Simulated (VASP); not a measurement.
Sc3MoS2 (an interface model), 6 atoms in the cell. The cell holds a interface, 6 atoms: a = 3.125 Å, b = 3.125 Å, c = 25.083 Å, α = 90.00°, β = 90.00°, γ = 120.00°. The cell was built by a generator and needn't be a form met in nature.

```yaml
Program: VASP 6.6.1
Task: single point
Functional: PBEsol
Dispersion: D4
Potentials_or_basis: VASP PAW PBE potentials, release 64 (Sc_sv, S, Mo_sv)
Cutoff: 520 eV
k_mesh: 12 × 12 × 1
Occupations: methfessel-paxton, width 0.1 eV
Spin: no spin polarisation
Dipole_correction: yes
Further_INCAR_settings: ALGO = Fast; EDIFF = 1e-07; NBANDS = 38
```

Potentials or basis: VASP PAW PBE potentials, release 64 (Sc_sv, S, Mo_sv).

Command:

```sh
$ cat potpaw_PBE.64/Sc_sv/POTCAR potpaw_PBE.64/S/POTCAR potpaw_PBE.64/Mo_sv/POTCAR > POTCAR
$ mpirun -np 1 vasp_std > vasp.out
```

Hardware: 1 thread of Intel(R) Xeon(R) 6975P-C (Granite Rapids), with other jobs on the host.

Q: Estimate the wall time of this run.

A: Wall time 4.3 min on 1 thread of Intel(R) Xeon(R) 6975P-C (Granite Rapids), on a shared host, peak memory 0.42 GiB. Counts: scf iterations 43, k points 19.
